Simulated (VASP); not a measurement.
VASP runs on RbAu (space group P1) share one base input (LDA (Ceperley-Alder, Perdew-Zunger), plane waves, VASP's LDA PAW potentials (set 64)) and change the settings named in each case.

**INCAR**
```
ALGO  =  Normal
EDIFF  =  1E-6
ENCUT  =  300
ISIF  =  2
ISMEAR  =  -1
LASPH  =  T
LCHARG  =  F
LMAXMIX  =  6
LREAL  =  F
LWAVE  =  F
NELM  =  100
PREC  =  Accurate
SIGMA  =  0.01
SYSTEM  =  RbAu
```

### KPOINTS
```
Automatic mesh
0
Gamma
6 6 6
0 0 0
```

POSCAR:
```
RbAu
4.104590
  1.0000000000   0.0000000000   0.0000000000
  0.0000000000   1.0000000000   0.0000000000
  0.0000000000   0.0000000000   1.0000000000
Rb Au
1 1
Cartesian
  0.4980620000   0.5106880000   0.5072040000
  0.0019380000  -0.0106880000  -0.0072040000
```

POTCAR, in this order: Rb_sv Au (LDA.64 set). Program: vasp_std.

```json
[
 {"change": "base run", "E (eV/atom)": "-2.8204", "P (GPa)": "-2.42", "largest force (eV/Å)": "0.082", "gap on the mesh (eV)": "0.13"},
 {"change": "GGA = PS, POTCAR Rb_sv Au (PBE.64 set)", "E (eV/atom)": "…", "P (GPa)": "…", "largest force (eV/Å)": "…", "gap on the mesh (eV)": "…"},
 {"change": "GGA_COMPAT = .FALSE., LNONCOLLINEAR = .TRUE., LSORBIT = .TRUE., MAGMOM = 0.0 0.0 0.0 0.0 0.0 0.0, program vasp_ncl", "E (eV/atom)": "-2.9291", "P (GPa)": "-2.50", "largest force (eV/Å)": "0.082", "gap on the mesh (eV)": "0.11"},
 {"change": "KPOINTS 4×4×4 Γ-centred mesh", "E (eV/atom)": "…", "P (GPa)": "…", "largest force (eV/Å)": "…", "gap on the mesh (eV)": "…"}
]
```

What belongs in the gaps?

- GGA = PS, POTCAR Rb_sv Au (PBE.64 set), E (eV/atom): -2.5748
- GGA = PS, POTCAR Rb_sv Au (PBE.64 set), P (GPa): -0.94
- GGA = PS, POTCAR Rb_sv Au (PBE.64 set), largest force (eV/Å): 0.097
- GGA = PS, POTCAR Rb_sv Au (PBE.64 set), gap on the mesh (eV): 0.20
- KPOINTS 4×4×4 Γ-centred mesh, E (eV/atom): -2.8061
- KPOINTS 4×4×4 Γ-centred mesh, P (GPa): -2.24
- KPOINTS 4×4×4 Γ-centred mesh, largest force (eV/Å): 0.076
- KPOINTS 4×4×4 Γ-centred mesh, gap on the mesh (eV): 0.12

Energies of different potentials or functionals have different zeros.  Unless said otherwise, spin-orbit coupling is left out, though it shifts the bands of the heavy elements here.

The structure comes from a computed database's RbAu entry; how it stands against other phases isn't given here. The cell was not relaxed at this level, atoms are displaced from their ideal sites.
